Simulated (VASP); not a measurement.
Output of a VASP run:

### OUTCAR
```
 ion  position               nearest neighbor table
   1  0.348  0.348  0.000-   5 2.87   4 2.95   4 2.95   4 2.95   4 2.95   3 3.55   3 3.55   3 3.55
                             3 3.55   2 3.90   2 3.90   2 3.90   2 3.90   2 3.98   2 5.75   2 5.75
   2  0.652  0.652  0.000-   4 2.87   5 2.95   5 2.95   5 2.95   5 2.95   3 3.55   3 3.55   3 3.55
                             3 3.55   1 3.90   1 3.90   1 3.90   1 3.90   1 3.98   1 5.75   1 5.75
   3  0.000  0.000  0.000-   4 1.69   5 1.69   1 3.55   2 3.55   2 3.55   2 3.55   2 3.55   1 3.55
                             1 3.55   1 3.55
   4  0.871  0.871  0.000-   3 1.69   2 2.87   1 2.95   1 2.95   1 2.95   1 2.95
   5  0.129  0.129  0.000-   3 1.69   1 2.87   2 2.95   2 2.95   2 2.95   2 2.95
  LATTYP: Found a body centered tetragonal cell.
 ALAT       =     4.1548800000
 C/A-ratio  =     3.1525555491
 Subroutine PRICEL returns:
 Original cell was already a primitive cell.
 Subroutine GETGRP returns: Found 16 space group operations
The static configuration has the point symmetry D_4h.
The dynamic configuration has the point symmetry D_4h.
The overall configuration has the point symmetry D_4h.
 Subroutine INISYM returns: Found 16 space group operations
 Subroutine IBZKPT returns following result:
 Found     13 irreducible k-points:

 Following reciprocal coordinates:
            Coordinates               Weight
  0.000000  0.000000  0.000000      1.000000
  0.250000  0.000000  0.000000      8.000000
  0.500000  0.000000  0.000000      4.000000
  0.250000  0.250000  0.000000      8.000000
  0.500000  0.250000 -0.000000     16.000000
 -0.250000  0.250000  0.000000      4.000000
  0.500000  0.500000  0.000000      2.000000
  0.250000  0.250000  0.250000      2.000000
 -0.250000  0.250000  0.250000      4.000000
  0.500000  0.500000  0.250000      4.000000
 -0.250000  0.500000  0.250000      8.000000
 -0.250000 -0.250000  0.250000      2.000000
  0.500000  0.500000  0.500000      1.000000
   k-points           NKPTS =     13   k-points in BZ     NKDIM =     13   number of bands    NBANDS=     25
   number of dos      NEDOS =    301   number of ions     NIONS =      5
   total plane-waves  NPLWV = 110592
   dimension x,y,z NGX =    48 NGY =   48 NGZ =   48
   dimension x,y,z NGXF=    96 NGYF=   96 NGZF=   96
   ions per type =               2   1   2
   PREC   = accura    normal or accurate (medium, high low for compatibility)
   ISTART =      0    job   : 0-new  1-cont  2-samecut
   ICHARG =      2    charge: 1-file 2-atom 10-const
   ISPIN  =      2    spin polarized calculation?
   LNONCOLLINEAR =      F non collinear calculations
   LSORBIT =      F    spin-orbit coupling
   INIWAV =      1    electr: 0-lowe 1-rand  2-diag
   ENCUT  =  400.0 eV  29.40 Ry    5.42 a.u.  11.71 11.71 11.71*2*pi/ulx,y,z
   NELM   =    100;   NELMIN=  2; NELMDL= -5     # of ELM steps
   EDIFF  = 0.1E-05   stopping-criterion for ELM
   LREAL  =      F    real-space projection
   NLSPLINE    = F    spline interpolate recip. space projectors
   LMAXMIX     =    4 max onsite mixed and CHGCAR
   VOSKOWN=      0    Vosko Wilk Nusair interpolation
   EDIFFG = 0.1E-04   stopping-criterion for IOM
   NSW    =      0    number of steps for IOM
   NBLOCK =      1;   KBLOCK =      1    inner block; outer block
   IBRION =     -1    ionic relax: 0-MD 1-quasi-New 2-CG
   NFREE  =      0    steps in history (QN), initial steepest desc. (CG)
   ISIF   =      2    stress and relaxation
   ISYM   =      2    0-nonsym 1-usesym 2-fastsym
   TEIN   =    0.0    initial temperature
   TEBEG  =    0.0;   TEEND  =   0.0 temperature during run
   SMASS  =  -3.00    Nose mass-parameter (am)
   PSTRESS=    0.0 pullay stress
   NELECT =      40.0000    total number of electrons
   EFERMI =   0.00;   METHOD = LEGACY
   ISMEAR =    -1;   SIGMA  =   0.02  broadening in eV -4-tet -1-fermi 0-gaus
   IALGO  =     38    algorithm
   LDIAG  =      T    sub-space diagonalisation (order eigenvalues)
   IMIX   =      4    mixing-type and parameters
     AMIX     =   0.40;   BMIX     =  1.00
     AMIX_MAG =   1.60;   BMIX_MAG =  1.00
     AMIN     =   0.10
   GGA     = CA    functional components
   VOSKOWN =     0    Vosko Wilk Nusair interpolation
   LHFCALC =     F    Hartree Fock is set to
...
```

### OSZICAR
```
       N       E                     dE             d eps       ncg     rms          rms(c)
DAV:   1     0.306492774835E+03    0.30649E+03   -0.16334E+04  1300   0.125E+03
DAV:   2     0.372733017631E+01   -0.30277E+03   -0.29331E+03  1511   0.325E+02
DAV:   3    -0.319009887609E+02   -0.35628E+02   -0.35410E+02  1863   0.120E+02
DAV:   4    -0.332552502724E+02   -0.13543E+01   -0.13520E+01  1787   0.216E+01
DAV:   5    -0.333125188480E+02   -0.57269E-01   -0.57260E-01  1999   0.368E+00    0.255E+01
DAV:   6    -0.349445574423E+02   -0.16320E+01   -0.11519E+02  1658   0.119E+02    0.391E+01
DAV:   7    -0.255411353350E+02    0.94034E+01   -0.26060E+01  1639   0.920E+01    0.801E+00
DAV:   8    -0.257523151228E+02   -0.21118E+00   -0.62771E+00  1932   0.218E+01    0.563E+00
DAV:   9    -0.255997967941E+02    0.15252E+00   -0.66607E-01  1948   0.107E+01    0.219E+00
DAV:  10    -0.255919578901E+02    0.78389E-02   -0.95506E-02  1689   0.167E+00    0.856E-01
DAV:  11    -0.255884690301E+02    0.34889E-02   -0.17174E-02  2043   0.173E+00    0.343E-01
DAV:  12    -0.255887699232E+02   -0.30089E-03   -0.35708E-03  1683   0.522E-01    0.129E-01
DAV:  13    -0.255888214562E+02   -0.51533E-04   -0.51594E-04  1921   0.232E-01    0.598E-02
DAV:  14    -0.255888515859E+02   -0.30130E-04   -0.78769E-05  1521   0.664E-02    0.245E-02
DAV:  15    -0.255888565891E+02   -0.50032E-05   -0.15391E-05  1916   0.543E-02    0.113E-02
DAV:  16    -0.255888573056E+02   -0.71655E-06   -0.45128E-06  1470   0.216E-02
   1 F= -.25588857E+02 E0= -.25588857E+02  d E =-.412604E-08  mag=     2.0002
```

### OUTCAR
```
------------------------ aborting loop because EDIFF is reached ----------------------------------------
  FORCE on cell =-STRESS in cart. coord.  units (eV):
  Direction    XX          YY          ZZ          XY          YZ          ZX
  --------------------------------------------------------------------------------------
  Total       -2.9585783     -2.9585783     -4.6056774      0.0000000      0.0000000      0.0000000
  in kB      -41.9261937    -41.9261937    -65.2673366      0.0000000      0.0000000      0.0000000
  external PRESSURE =     -49.7065747 kB  Pullay stress =       0.0000000 kB
  volume of cell :      113.06
      direct lattice vectors                 reciprocal lattice vectors
    -2.077440000  2.077440000  6.549245000     0.000000000  0.240680838  0.076344678
     2.077440000 -2.077440000  6.549245000     0.240680838  0.000000000  0.076344678
     2.077440000  2.077440000 -6.549245000     0.240680838  0.240680838  0.000000000
 POSITION                                       TOTAL-FORCE (eV/Angst)
 -----------------------------------------------------------------------------------
      0.00000      0.00000      4.55893         0.000000      0.000000      0.034122
      0.00000      0.00000      8.53956         0.000000      0.000000     -0.034122
      0.00000      0.00000      0.00000         0.000000      0.000000     -0.000000
      0.00000      0.00000     11.40892        -0.000000     -0.000000      0.437355
      0.00000      0.00000      1.68957         0.000000      0.000000     -0.437355
 -----------------------------------------------------------------------------------
    total drift:                                0.000000      0.000000      0.000000
  FREE ENERGIE OF THE ION-ELECTRON SYSTEM (eV)
  ---------------------------------------------------
  free  energy   TOTEN  =       -25.5888573056 eV

  energy  without entropy=      -25.5888573015  energy(sigma->0) =      -25.58885730

 total charge

# of ion       s       p       d       tot
------------------------------------------
    1        1.942   5.335   0.033   7.309
    2        1.942   5.335   0.033   7.309
    3        0.629   0.613   8.241   9.483
    4        1.583   3.362   0.000   4.945
    5        1.583   3.362   0.000   4.945
--------------------------------------------------
tot          7.677  18.006   8.308  33.992

 magnetization (x)

# of ion       s       p       d       tot
------------------------------------------
    1        0.000   0.003   0.001   0.004
    2        0.000   0.003   0.001   0.004
    3       -0.007  -0.010   1.191   1.173
    4        0.004   0.330   0.000   0.333
    5        0.004   0.330   0.000   0.333
--------------------------------------------------
tot          0.001   0.654   1.193   1.847
```
(Selected blocks of OUTCAR.)

POSCAR:
```
Rb2NiO2
1
   -2.0774400000     2.0774400000     6.5492450000
    2.0774400000    -2.0774400000     6.5492450000
    2.0774400000     2.0774400000    -6.5492450000
Rb Ni O
2 1 2
Direct
  0.3480500000   0.3480500000   0.0000000000
  0.6519500000   0.6519500000   0.0000000000
  0.0000000000   0.0000000000   0.0000000000
  0.8710100000   0.8710100000   0.0000000000
  0.1289900000   0.1289900000   0.0000000000
```

Task: Write an INCAR and KPOINTS that could have produced this output.

Result: This is not unique; one that fits is the input of the run itself, LDA (Ceperley-Alder, Perdew-Zunger), plane waves, VASP's LDA PAW potentials (set 64).

**INCAR**
```
SYSTEM = Rb2NiO2
PREC = Accurate; ENCUT = 400; LREAL = F
LASPH = T
EDIFF = 1E-6; NELM = 100; ALGO = Normal
LMAXMIX = 4
ISMEAR = -1; SIGMA = 0.02
ISPIN = 2
ISIF = 2
LWAVE = F; LCHARG = F; LORBIT = 11
```

File KPOINTS:
```
K-points
0
gamma
  4 4 4
0 0 0
```

POTCAR, in this order: Rb_sv Ni O (LDA.64 set). Program: vasp_std. The INCAR's line for the spin-polarised start is left out here.

At this cut-off the stress carries a Pulay error, which pulls relaxed volumes low.  The run has a spin-polarised start. Other spin orders were not tried in this run.

The structure comes from a computed database's Rb2NiO2 entry; how it stands against other phases isn't given here. The cell was not relaxed at this level. The k-mesh is coarse (spacing up to 0.53 per Å, 2π included), so the numbers may not be converged in it. The run is one of a series of settings (KPOINTS 4×4×4 Γ-centred mesh against the base run), some of them coarse on purpose.
